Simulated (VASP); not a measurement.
Calculation: PBE GGA, VASP's PBE PAW potentials (set 64) (plane waves; VASP 6.6.1).

The input files of a VASP run:

INCAR:
```
! general
SYSTEM =Eu
PREC   =Accurate
ENCUT  =300
LREAL  =.False.
LASPH  =.True.

! electronic loop
EDIFF  =1E-6
NELM   =100
ALGO   =Normal
LMAXMIX=6

! smearing
ISMEAR =0
SIGMA  =0.272

! functional
GGA    =PE

! spin
ISPIN  =2

! ions
ISIF   =2

! output
LWAVE  =.False.
LCHARG =.False.
LORBIT =11
```

**KPOINTS**
```
Automatic mesh
0
Gamma
17 17 17
0 0 0
```

### POSCAR
```
Eu
1
   -2.2040850000     2.2040850000     2.2040850000
    2.2040850000    -2.2040850000     2.2040850000
    2.2040850000     2.2040850000    -2.2040850000
Eu
1
Direct
  0.0000000000   0.0000000000   0.0000000000
```

POTCAR, in this order: Eu (PBE.64 set). Program: vasp_std. The INCAR's line for the spin-polarised start is left out here.

The resulting files:

OSZICAR:
```
       N       E                     dE             d eps       ncg     rms          rms(c)
DAV:   1     0.891260336381E+02    0.89126E+02   -0.53639E+03 11352   0.162E+03
DAV:   2     0.136153617585E+01   -0.87764E+02   -0.81200E+02 13672   0.179E+02
DAV:   3    -0.793977754808E+01   -0.93013E+01   -0.92249E+01 12984   0.653E+01
DAV:   4    -0.906638942045E+01   -0.11266E+01   -0.11249E+01 20056   0.224E+01
DAV:   5    -0.909175072353E+01   -0.25361E-01   -0.25354E-01 15128   0.287E+00    0.296E+01
DAV:   6    -0.124853828091E+02   -0.33936E+01   -0.31016E+00 13496   0.127E+01    0.196E+01
DAV:   7    -0.114749207496E+02    0.10105E+01   -0.10163E+00 16728   0.109E+01    0.111E+01
DAV:   8    -0.114611509719E+02    0.13770E-01   -0.73842E-01 14608   0.112E+01    0.514E+00
DAV:   9    -0.114230241509E+02    0.38127E-01   -0.16531E-01 16072   0.531E+00    0.189E+00
DAV:  10    -0.114084887287E+02    0.14535E-01   -0.19434E-02 16792   0.814E-01    0.908E-01
DAV:  11    -0.114080804817E+02    0.40825E-03   -0.33268E-03 17800   0.576E-01    0.680E-01
DAV:  12    -0.114077784876E+02    0.30199E-03   -0.12369E-03 17352   0.349E-01    0.414E-01
DAV:  13    -0.114076924548E+02    0.86033E-04   -0.44670E-04 16928   0.177E-01    0.723E-02
DAV:  14    -0.114076979695E+02   -0.55147E-05   -0.54188E-05 19944   0.548E-02    0.305E-02
DAV:  15    -0.114076984322E+02   -0.46264E-06   -0.64587E-06 16816   0.213E-02
   1 F= -.11407698E+02 E0= -.11367150E+02  d E =-.810977E-01  mag=     7.3131
```

### OUTCAR
```
------------------------ aborting loop because EDIFF is reached ----------------------------------------
  FORCE on cell =-STRESS in cart. coord.  units (eV):
  Direction    XX          YY          ZZ          XY          YZ          ZX
  --------------------------------------------------------------------------------------
  Total       -0.6101012     -0.6101012     -0.6101012      0.0000000      0.0000000      0.0000000
  in kB      -22.8227230    -22.8227230    -22.8227230      0.0000000      0.0000000      0.0000000
  external PRESSURE =     -22.8227230 kB  Pullay stress =       0.0000000 kB
  volume of cell :       42.83
      direct lattice vectors                 reciprocal lattice vectors
    -2.204085000  2.204085000  2.204085000     0.000000000  0.226851505  0.226851505
     2.204085000 -2.204085000  2.204085000     0.226851505  0.000000000  0.226851505
     2.204085000  2.204085000 -2.204085000     0.226851505  0.226851505  0.000000000
 POSITION                                       TOTAL-FORCE (eV/Angst)
 -----------------------------------------------------------------------------------
      0.00000      0.00000      0.00000         0.000000      0.000000      0.000000
 -----------------------------------------------------------------------------------
    total drift:                                0.000000      0.000000      0.000000
  FREE ENERGIE OF THE ION-ELECTRON SYSTEM (eV)
  ---------------------------------------------------
  free  energy   TOTEN  =       -11.4076984322 eV

  energy  without entropy=      -11.3266007374  energy(sigma->0) =      -11.36714958

 total charge

# of ion       s       p       d       f       tot
--------------------------------------------------
    1        2.083   5.687   0.301   6.626  14.697

 magnetization (x)

# of ion       s       p       d       f       tot
--------------------------------------------------
    1       -0.004  -0.083   0.139   6.623   6.675
```
(Selected blocks of OUTCAR.)

OUTCAR:
```
 val. band max:        2.0319556003   @ k =  -0.3529  -0.3529   0.0588

 cond. band min:       2.0390841343   @ k =  -0.3529  -0.3529   0.0588


 Fermi energy:         2.0365874091

 spin component 1

 k-point     1 :       0.0000    0.0000    0.0000
  band No.  band energies     occupation
      1     -39.6949      1.00000
      2     -18.2581      1.00000
      3     -18.2581      1.00000
      4     -18.2581      1.00000
      5      -2.3343      1.00000
      6       1.4547      0.99876
      7       1.4547      0.99876
      8       1.4547      0.99876
      9       1.6066      0.98731
     10       1.6066      0.98731
     11       1.6066      0.98731
     12       1.6441      0.97935
     13       3.8025      0.00000
     14       3.8026      0.00000
     15       3.8026      0.00000
     16       5.4944      0.00000

 k-point     2 :       0.0588    0.0000    0.0000
  band No.  band energies     occupation
      1     -39.6939      1.00000
      2     -18.2725      1.00000
      3     -18.2627      1.00000
      4     -18.2580      1.00000
      5      -2.2554      1.00000
      6       1.4553      0.99875
      7       1.4566      0.99872
      8       1.4587      0.99867
      9       1.6032      0.98789
     10       1.6061      0.98740
     11       1.6076      0.98713
     12       1.6382      0.98084
     13       3.7453      0.00000
     14       3.7814      0.00000
     15       3.8893      0.00000
     16       5.4051      0.00000

 k-point     3 :       0.1176    0.0000    0.0000
  band No.  band energies     occupation
      1     -39.6908      1.00000
      2     -18.3148      1.00000
      3     -18.2761      1.00000
      4     -18.2581      1.00000
      5      -2.0246      1.00000
      6       1.4541      0.99877
      7       1.4598      0.99865
      8       1.4657      0.99850
      9       1.5927      0.98949
     10       1.5947      0.98920
     11       1.6006      0.98830
...
```

At this cut-off the stress carries a Pulay error, which pulls relaxed volumes low. Europium is a metal: the printed band edges are only the levels next to the Fermi energy on this k-mesh, and the small distance between them is no band gap.  The run has a spin-polarised start, and its one-atom bcc cell allows only ferromagnetic order, whereas europium's magnetic ground state is a spin spiral.

The structure comes from a computed database's Eu entry; how it stands against other phases isn't given here. The cell was not relaxed at this level. The run is one of a series of settings (KPOINTS 17×17×17 Γ-centred mesh against the base run), some of them coarse on purpose.
